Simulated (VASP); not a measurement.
Computed with LDA (Ceperley-Alder, Perdew-Zunger), VASP's LDA PAW potentials (set 64) (plane waves; VASP 6.6.1).

VASP ran on this input.

File QPOINTS:
```
k-points along high-symmetry lines
13
Line-mode
Cartesian
  0.000000   0.000000   0.000000 ! GAMMA
  0.000000   0.245290   0.000000 ! X

  0.000000   0.245290   0.000000 ! X
  0.061323   0.245290   0.061323 ! U

  0.183968   0.183968  -0.000000 ! K
  0.000000   0.000000   0.000000 ! GAMMA

  0.000000   0.000000   0.000000 ! GAMMA
  0.122645   0.122645   0.122645 ! L

  0.122645   0.122645   0.122645 ! L
  0.122645   0.245290  -0.000000 ! W

  0.122645   0.245290  -0.000000 ! W
  0.000000   0.245290   0.000000 ! X
```

File KPOINTS:
```
Automatic mesh
0
Gamma
3 3 3
0 0 0
```

### INCAR
```
ISIF=2   # forces and stress, cell fixed
LWAVE=.FALSE.
ISMEAR=1   # Methfessel-Paxton
LREAL=.FALSE.
EDIFF=1E-7
IBRION=6
ENCUT=400   # plane-wave cut-off (eV)
NFREE=2
LCHARG=.FALSE.
POTIM=0.015
LMAXMIX=4   # l cut-off of mixed one-centre charges
ALGO=Normal   # blocked Davidson
SIGMA=0.1
LASPH=.TRUE.   # aspherical one-centre terms
NSW=1   # most ionic steps
PREC=Accurate
NELM=100   # most electronic steps
SYSTEM=Ag
LPHON_DISPERSION=.TRUE.
```

**POSCAR**
```
Ag
1.0
  0.0000000000   8.1536121140   8.1536121140
  8.1536121140   0.0000000000   8.1536121140
  8.1536121140   8.1536121140   0.0000000000
Ag
64
Direct
  0.0000000000   0.0000000000   0.0000000000
  0.0000000000   0.0000000000   0.2500000000
  0.0000000000   0.0000000000   0.5000000000
  0.0000000000   0.0000000000   0.7500000000
  0.0000000000   0.2500000000   0.0000000000
  0.0000000000   0.2500000000   0.2500000000
  0.0000000000   0.2500000000   0.5000000000
  0.0000000000   0.2500000000   0.7500000000
  0.0000000000   0.5000000000   0.0000000000
  0.0000000000   0.5000000000   0.2500000000
  0.0000000000   0.5000000000   0.5000000000
  0.0000000000   0.5000000000   0.7500000000
  0.0000000000   0.7500000000   0.0000000000
  0.0000000000   0.7500000000   0.2500000000
  0.0000000000   0.7500000000   0.5000000000
  0.0000000000   0.7500000000   0.7500000000
  0.2500000000   0.0000000000   0.0000000000
  0.2500000000   0.0000000000   0.2500000000
  0.2500000000   0.0000000000   0.5000000000
  0.2500000000   0.0000000000   0.7500000000
  0.2500000000   0.2500000000   0.0000000000
  0.2500000000   0.2500000000   0.2500000000
  0.2500000000   0.2500000000   0.5000000000
  0.2500000000   0.2500000000   0.7500000000
  0.2500000000   0.5000000000   0.0000000000
  0.2500000000   0.5000000000   0.2500000000
  0.2500000000   0.5000000000   0.5000000000
  0.2500000000   0.5000000000   0.7500000000
  0.2500000000   0.7500000000   0.0000000000
  0.2500000000   0.7500000000   0.2500000000
  0.2500000000   0.7500000000   0.5000000000
  0.2500000000   0.7500000000   0.7500000000
  0.5000000000   0.0000000000   0.0000000000
  0.5000000000   0.0000000000   0.2500000000
  0.5000000000   0.0000000000   0.5000000000
  0.5000000000   0.0000000000   0.7500000000
  0.5000000000   0.2500000000   0.0000000000
  0.5000000000   0.2500000000   0.2500000000
  0.5000000000   0.2500000000   0.5000000000
  0.5000000000   0.2500000000   0.7500000000
  0.5000000000   0.5000000000   0.0000000000
  0.5000000000   0.5000000000   0.2500000000
  0.5000000000   0.5000000000   0.5000000000
  0.5000000000   0.5000000000   0.7500000000
  0.5000000000   0.7500000000   0.0000000000
  0.5000000000   0.7500000000   0.2500000000
  0.5000000000   0.7500000000   0.5000000000
  0.5000000000   0.7500000000   0.7500000000
  0.7500000000   0.0000000000   0.0000000000
  0.7500000000   0.0000000000   0.2500000000
  0.7500000000   0.0000000000   0.5000000000
  0.7500000000   0.0000000000   0.7500000000
  0.7500000000   0.2500000000   0.0000000000
  0.7500000000   0.2500000000   0.2500000000
  0.7500000000   0.2500000000   0.5000000000
  0.7500000000   0.2500000000   0.7500000000
  0.7500000000   0.5000000000   0.0000000000
  0.7500000000   0.5000000000   0.2500000000
  0.7500000000   0.5000000000   0.5000000000
  0.7500000000   0.5000000000   0.7500000000
  0.7500000000   0.7500000000   0.0000000000
  0.7500000000   0.7500000000   0.2500000000
  0.7500000000   0.7500000000   0.5000000000
  0.7500000000   0.7500000000   0.7500000000
```

POTCAR, in this order: Ag (LDA.64 set). Program: vasp_std.

Output

### OSZICAR
```
       N       E                     dE             d eps       ncg     rms          rms(c)
DAV:   1     0.459261974738E+04    0.45926E+04   -0.30831E+05  3400   0.136E+03
DAV:   2    -0.787012639596E+02   -0.46713E+04   -0.44418E+04  3456   0.350E+02
DAV:   3    -0.258830868831E+03   -0.18013E+03   -0.17555E+03  3584   0.722E+01
DAV:   4    -0.260741664997E+03   -0.19108E+01   -0.19052E+01  3568   0.728E+00
DAV:   5    -0.260754970249E+03   -0.13305E-01   -0.13302E-01  3576   0.600E-01    0.446E+01
DAV:   6    -0.241370221973E+03    0.19385E+02   -0.69675E+01  3472   0.178E+01    0.282E+01
DAV:   7    -0.240718380245E+03    0.65184E+00   -0.80962E-01  3498   0.131E+00    0.151E+01
DAV:   8    -0.240455412318E+03    0.26297E+00   -0.37726E-02  3536   0.428E-01    0.459E-01
DAV:   9    -0.240455896569E+03   -0.48425E-03   -0.11744E-03  3522   0.617E-02    0.719E-02
DAV:  10    -0.240455985557E+03   -0.88987E-04   -0.88886E-05  3528   0.203E-02    0.136E-02
DAV:  11    -0.240455988132E+03   -0.25753E-05   -0.41570E-06  3560   0.337E-03    0.609E-03
DAV:  12    -0.240455988211E+03   -0.79322E-07   -0.95279E-08  2000   0.601E-04
   1 F= -.24045599E+03 E0= -.24044938E+03  d E =-.198361E-01
 Found     1 degrees of freedom:
       N       E                     dE             d eps       ncg     rms          rms(c)
DAV:   1    -0.240454831841E+03    0.11563E-02   -0.15471E+00  5104   0.172E+00    0.581E-02
DAV:   2    -0.240455515042E+03   -0.68320E-03   -0.71160E-03  5320   0.178E-01    0.431E-02
DAV:   3    -0.240455482659E+03    0.32384E-04   -0.69119E-05  5312   0.148E-02    0.287E-02
DAV:   4    -0.240455466889E+03    0.15770E-04   -0.81439E-05  5202   0.133E-02    0.683E-03
DAV:   5    -0.240455465214E+03    0.16748E-05   -0.32804E-06  5280   0.468E-03    0.323E-03
DAV:   6    -0.240455464959E+03    0.25534E-06   -0.75105E-07  5240   0.143E-03    0.105E-03
DAV:   7    -0.240455464940E+03    0.18685E-07   -0.96678E-08  2984   0.533E-04
   2 F= -.24045546E+03 E0= -.24044885E+03  d E =-.198305E-01
       N       E                     dE             d eps       ncg     rms          rms(c)
DAV:   1    -0.240453250193E+03    0.22148E-02   -0.55107E+00  5064   0.306E+00    0.118E-01
DAV:   2    -0.240455652165E+03   -0.24020E-02   -0.25357E-02  5314   0.335E-01    0.851E-02
DAV:   3    -0.240455516041E+03    0.13612E-03   -0.28578E-04  5322   0.304E-02    0.513E-02
DAV:   4    -0.240455472161E+03    0.43879E-04   -0.24846E-04  5212   0.239E-02    0.127E-02
DAV:   5    -0.240455465820E+03    0.63415E-05   -0.12813E-05  5248   0.827E-03    0.605E-03
DAV:   6    -0.240455464956E+03    0.86408E-06   -0.31650E-06  5282   0.281E-03    0.168E-03
DAV:   7    -0.240455464943E+03    0.13053E-07   -0.13989E-07  3368   0.812E-04
   3 F= -.24045546E+03 E0= -.24044885E+03  d E =-.198305E-01
```

OUTCAR:
```
------------------------ aborting loop because EDIFF is reached ----------------------------------------
  FORCE on cell =-STRESS in cart. coord.  units (eV):
  Direction    XX          YY          ZZ          XY          YZ          ZX
  --------------------------------------------------------------------------------------
  Total      -45.9437844    -45.9443512    -45.9443512     -0.0000000      0.0000000      0.0000000
  in kB      -67.8980357    -67.8988734    -67.8988734     -0.0000000      0.0000000      0.0000000
  external PRESSURE =     -67.8985942 kB  Pullay stress =       0.0000000 kB
  volume of cell :     1084.13
      direct lattice vectors                 reciprocal lattice vectors
     0.000000000  8.153612114  8.153612114    -0.061322515  0.061322515  0.061322515
     8.153612114  0.000000000  8.153612114     0.061322515 -0.061322515  0.061322515
     8.153612114  8.153612114  0.000000000     0.061322515  0.061322515 -0.061322515
 POSITION                                       TOTAL-FORCE (eV/Angst)
 -----------------------------------------------------------------------------------
     -0.01500      0.00000      0.00000         0.069886      0.000000      0.000000
      2.03840      2.03840      0.00000        -0.008987     -0.010025      0.000000
      4.07681      4.07681      0.00000         0.000296      0.000604      0.000000
      6.11521      6.11521      0.00000        -0.009471     -0.010676      0.000000
      2.03840      0.00000      2.03840        -0.008987      0.000000     -0.010025
      4.07681      2.03840      2.03840        -0.000488     -0.000284     -0.000284
      6.11521      4.07681      2.03840        -0.000170     -0.000286     -0.000046
      8.15361      6.11521      2.03840         0.002009      0.000019     -0.000019
      4.07681      0.00000      4.07681         0.000296      0.000000      0.000604
      6.11521      2.03840      4.07681        -0.000170     -0.000046     -0.000286
      8.15361      4.07681      4.07681         0.000288      0.000000      0.000000
     10.19202      6.11521      4.07681        -0.000170     -0.000046     -0.000284
      6.11521      0.00000      6.11521        -0.009471      0.000000     -0.010676
      8.15361      2.03840      6.11521         0.002009     -0.000019      0.000019
     10.19202      4.07681      6.11521        -0.000170     -0.000284     -0.000046
     12.23042      6.11521      6.11521        -0.000489     -0.000286     -0.000286
      0.00000      2.03840      2.03840         0.002009     -0.000019     -0.000019
      2.03840      4.07681      2.03840        -0.000170     -0.000284      0.000046
      4.07681      6.11521      2.03840        -0.000489     -0.000286      0.000286
      6.11521      8.15361      2.03840        -0.009471      0.000000      0.010676
      2.03840      2.03840      4.07681        -0.000170      0.000046     -0.000284
      4.07681      4.07681      4.07681        -0.000343      0.000000      0.000000
      6.11521      6.11521      4.07681        -0.000170      0.000046      0.000286
      8.15361      8.15361      4.07681         0.000433      0.000000     -0.000006
      4.07681      2.03840      6.11521        -0.000489      0.000286     -0.000286
      6.11521      4.07681      6.11521        -0.000170      0.000286      0.000046
      8.15361      6.11521      6.11521        -0.000069      0.000002      0.000002
     10.19202      8.15361      6.11521         0.000095      0.000000     -0.000032
      6.11521      2.03840      8.15361        -0.009471      0.010676      0.000000
      8.15361      4.07681      8.15361         0.000433     -0.000006      0.000000
     10.19202      6.11521      8.15361         0.000095     -0.000032      0.000000
     12.23042      8.15361      8.15361        -0.000860      0.000000      0.000000
      0.00000      4.07681      4.07681         0.000288      0.000000      0.000000
      2.03840      6.11521      4.07681        -0.000170     -0.000046      0.000284
      4.07681      8.15361      4.07681         0.000296      0.000000     -0.000604
      6.11521     10.19202      4.07681        -0.000170     -0.000046      0.000286
      2.03840      4.07681      6.11521        -0.000170      0.000284     -0.000046
      4.07681      6.11521      6.11521        -0.000488      0.000284      0.000284
      6.11521      8.15361      6.11521         0.000099      0.000000      0.000029
      8.15361     10.19202      6.11521        -0.000069     -0.000002      0.000002
      4.07681      4.07681      8.15361         0.000296     -0.000604      0.000000
      6.11521      6.11521      8.15361         0.000099      0.000029      0.000000
      8.15361      8.15361      8.15361         0.000942      0.000000      0.000000
     10.19202     10.19202      8.15361         0.000095      0.000032      0.000000
      6.11521      4.07681     10.19202        -0.000170      0.000286     -0.000046
      8.15361      6.11521     10.19202        -0.000069      0.000002     -0.000002
     10.19202      8.15361     10.19202         0.000095      0.000000      0.000032
     12.23042     10.19202     10.19202        -0.000489      0.000286      0.000286
      0.00000      6.11521      6.11521         0.002009      0.000019      0.000019
      2.03840      8.15361      6.11521        -0.008987      0.000000      0.010025
      4.07681     10.19202      6.11521        -0.000488     -0.000284      0.000284
      6.11521     12.23042      6.11521        -0.000170     -0.000286      0.000046
      2.03840      6.11521      8.15361        -0.008987      0.010025      0.000000
      4.07681      8.15361      8.15361        -0.000851      0.000000      0.000000
      6.11521     10.19202      8.15361         0.000099     -0.000029      0.000000
      8.15361     12.23042      8.15361         0.000433      0.000006      0.000000
      4.07681      6.11521     10.19202        -0.000488      0.000284     -0.000284
      6.11521      8.15361     10.19202         0.000099      0.000000     -0.000029
      8.15361     10.19202     10.19202        -0.000069     -0.000002     -0.000002
     10.19202     12.23042     10.19202        -0.000170      0.000284      0.000046
      6.11521      6.11521     12.23042        -0.000170      0.000046     -0.000286
      8.15361      8.15361     12.23042         0.000433      0.000000      0.000006
     10.19202     10.19202     12.23042        -0.000170      0.000046      0.000284
     12.23042     12.23042     12.23042        -0.000343      0.000000      0.000000
 -----------------------------------------------------------------------------------
    total drift:                                0.000330      0.000000      0.000000
  FREE ENERGIE OF THE ION-ELECTRON SYSTEM (eV)
  ---------------------------------------------------
  free  energy   TOTEN  =      -240.4554649427 eV

  energy  without entropy=     -240.4356344029  energy(sigma->0) =     -240.44885476
```
(Selected blocks of OUTCAR.)

The cell is a supercell, built from Ag (fcc).
